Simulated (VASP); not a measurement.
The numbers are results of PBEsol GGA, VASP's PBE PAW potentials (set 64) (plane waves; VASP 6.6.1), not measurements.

Input for VASP

### POSCAR
```
Eu
1
    3.8197885441     0.0000000411     0.0000000000
   -1.9098947006     3.3080340267    -0.0000000000
   -0.0000000000    -0.0000000000     6.3324409333
Eu
2
Direct
  0.3333330000   0.6666670000   0.2500000000
  0.6666670000   0.3333330000   0.7500000000
```

**INCAR**
```
ALGO = Normal
EDIFF = 1E-6
EDIFFG = -0.01
ENCUT = 400
GGA = PS
IBRION = 2
ISIF = 3
ISMEAR = 1
LASPH = .TRUE.
LCHARG = .FALSE.
LMAXMIX = 6
LREAL = .FALSE.
LWAVE = .FALSE.
NELM = 100
NSW = 60
PREC = Accurate
SIGMA = 0.1
SYSTEM = Eu
```

File KPOINTS:
```
Automatic mesh
0
Gamma
10 10 5
0 0 0
```

POTCAR, in this order: Eu_2 (PBE.64 set). Program: vasp_std.

Output of the run:

### OSZICAR
```
       N       E                     dE             d eps       ncg     rms          rms(c)
DAV:   1     0.603184962012E+02    0.60318E+02   -0.58799E+03  1024   0.951E+02
DAV:   2    -0.152931639333E+01   -0.61848E+02   -0.60297E+02  1336   0.411E+02
DAV:   3    -0.417670434054E+01   -0.26474E+01   -0.25424E+01  1616   0.620E+01
DAV:   4    -0.424081018046E+01   -0.64106E-01   -0.62071E-01  1712   0.793E+00
DAV:   5    -0.424198822331E+01   -0.11780E-02   -0.11713E-02  1612   0.781E-01    0.102E+01
DAV:   6    -0.426812630321E+01   -0.26138E-01   -0.28797E-03  1696   0.592E-01    0.609E+00
DAV:   7    -0.428310024043E+01   -0.14974E-01   -0.49289E-03  1660   0.813E-01    0.751E-02
DAV:   8    -0.428301370184E+01    0.86539E-04   -0.14796E-04  1728   0.105E-01    0.322E-02
DAV:   9    -0.428300019940E+01    0.13502E-04   -0.32557E-05  1672   0.542E-02    0.762E-03
DAV:  10    -0.428299894281E+01    0.12566E-05   -0.15974E-06  1060   0.101E-02    0.130E-03
DAV:  11    -0.428299878086E+01    0.16195E-06   -0.17829E-07   900   0.908E-03
   1 F= -.42829988E+01 E0= -.42829875E+01  d E =-.428300E+01
       N       E                     dE             d eps       ncg     rms          rms(c)
DAV:   1    -0.428531045780E+01   -0.23115E-02   -0.52609E-02  1420   0.211E+00    0.188E-01
DAV:   2    -0.428424242302E+01    0.10680E-02   -0.24592E-03  1548   0.617E-01    0.105E-01
DAV:   3    -0.428363701168E+01    0.60541E-03   -0.94604E-04  1604   0.322E-01    0.382E-02
DAV:   4    -0.428364143199E+01   -0.44203E-05   -0.74935E-05  1468   0.674E-02    0.280E-02
DAV:   5    -0.428363940433E+01    0.20277E-05   -0.61970E-06  1512   0.256E-02    0.509E-03
DAV:   6    -0.428363957845E+01   -0.17412E-06   -0.36052E-07   756   0.527E-03
   2 F= -.42836396E+01 E0= -.42836256E+01  d E =-.640798E-03
       N       E                     dE             d eps       ncg     rms          rms(c)
DAV:   1    -0.428541236861E+01   -0.17730E-02   -0.49570E-02  1400   0.204E+00    0.182E-01
DAV:   2    -0.428440859731E+01    0.10038E-02   -0.23060E-03  1544   0.598E-01    0.102E-01
DAV:   3    -0.428383933650E+01    0.56926E-03   -0.88770E-04  1584   0.312E-01    0.367E-02
DAV:   4    -0.428384332334E+01   -0.39868E-05   -0.71134E-05  1472   0.656E-02    0.269E-02
DAV:   5    -0.428384132466E+01    0.19987E-05   -0.58926E-06  1468   0.246E-02    0.488E-03
DAV:   6    -0.428384149179E+01   -0.16713E-06   -0.33534E-07   704   0.503E-03
   3 F= -.42838415E+01 E0= -.42838236E+01  d E =-.842711E-03
```

### OUTCAR
```
------------------------ aborting loop because EDIFF is reached ----------------------------------------
  FORCE on cell =-STRESS in cart. coord.  units (eV):
  Direction    XX          YY          ZZ          XY          YZ          ZX
  --------------------------------------------------------------------------------------
  Total        0.0022537      0.0022537      0.0085507     -0.0000000      0.0000000      0.0000000
  in kB        0.0447327      0.0447327      0.1697197     -0.0000000      0.0000000      0.0000000
  external PRESSURE =       0.0863950 kB  Pullay stress =       0.0000000 kB
  volume of cell :       80.72
      direct lattice vectors                 reciprocal lattice vectors
     3.842713775  0.000000039 -0.000000000     0.260232756  0.150245480 -0.000000000
    -1.921357321  3.327887862 -0.000000000    -0.000000003  0.300490893  0.000000000
     0.000000000 -0.000000000  6.312127217     0.000000000  0.000000000  0.158425197
 POSITION                                       TOTAL-FORCE (eV/Angst)
 -----------------------------------------------------------------------------------
     -0.00000      2.21859      1.57803         0.000000     -0.000000      0.000000
      1.92136      1.10929      4.73410        -0.000000      0.000000      0.000000
 -----------------------------------------------------------------------------------
    total drift:                                0.000020     -0.000012      0.000039
  FREE ENERGIE OF THE ION-ELECTRON SYSTEM (eV)
  ---------------------------------------------------
  free  energy   TOTEN  =        -4.2838414918 eV

  energy  without entropy=       -4.2837878957  energy(sigma->0) =       -4.28382363

 reached required accuracy - stopping structural energy minimisation
```
(Selected blocks of OUTCAR.)

File CONTCAR:
```
Eu
   1.00000000000000
     3.8427137746270947    0.0000000386234163   -0.0000000000000000
    -1.9213573207939836    3.3278878623205825   -0.0000000000000000
     0.0000000000000000   -0.0000000000000000    6.3121272165940283
  Eu
     2
Direct
     0.3333330000000032    0.6666669999999968    0.2500000000000000
     0.6666669999999968    0.3333330000000032    0.7500000000000000
```

### OUTCAR
```
 val. band max:        1.9338282195   @ k =   0.4000   0.2000   0.2000

 cond. band min:       1.9762548251   @ k =   0.4000   0.2000   0.0000


 Fermi energy:         1.9480678881

 k-point     1 :       0.0000    0.0000    0.0000
  band No.  band energies     occupation
      1     -17.0173      2.00000
      2     -16.5068      2.00000
      3     -16.5068      2.00000
      4     -16.4309      2.00000
      5     -16.4309      2.00000
      6     -16.4259      2.00000
      7      -2.0134      2.00000
      8       0.6127      2.00000
      9       3.1703     -0.00000
     10       4.4332      0.00000
     11       4.4837      0.00000
     12       4.4837      0.00000

 k-point     2 :       0.1000    0.0000    0.0000
  band No.  band energies     occupation
      1     -16.9983      2.00000
      2     -16.5527      2.00000
      3     -16.5208      2.00000
      4     -16.4788      2.00000
      5     -16.4379      2.00000
      6     -16.4326      2.00000
      7      -1.8011      2.00000
      8       0.8316      2.00000
      9       3.0073     -0.00000
     10       3.9501      0.00000
     11       4.6900      0.00000
     12       4.7136      0.00000

 k-point     3 :       0.2000    0.0000    0.0000
  band No.  band energies     occupation
      1     -16.9451      2.00000
      2     -16.6725      2.00000
      3     -16.5990      2.00000
      4     -16.5562      2.00000
      5     -16.4572      2.00000
      6     -16.4533      2.00000
      7      -1.2104      2.00000
      8       1.3846      2.00000
      9       2.6174     -0.00000
     10       3.3109     -0.00000
     11       4.1757      0.00000
     12       4.7840      0.00000

 k-point     4 :       0.3000    0.0000    0.0000
  band No.  band energies     occupation
      1     -16.8694      2.00000
      2     -16.8194      2.00000
      3     -16.7388      2.00000
      4     -16.5980      2.00000
      5     -16.4886      2.00000
      6     -16.4824      2.00000
...
```

The 4f electrons are frozen in the core of the lanthanide potential, so 4f levels and their magnetism are missing. The crystal is a metal here: the printed band maximum and minimum are only the mesh's levels next to the Fermi energy, not the edges of a gap.

The structure was generated: Eu was put into the hcp type (P6_3/mmc), which need not be its known phase. This run relaxes it. Symmetry was kept, so distortions that lower it aren't found. The start is the result of an earlier pass.
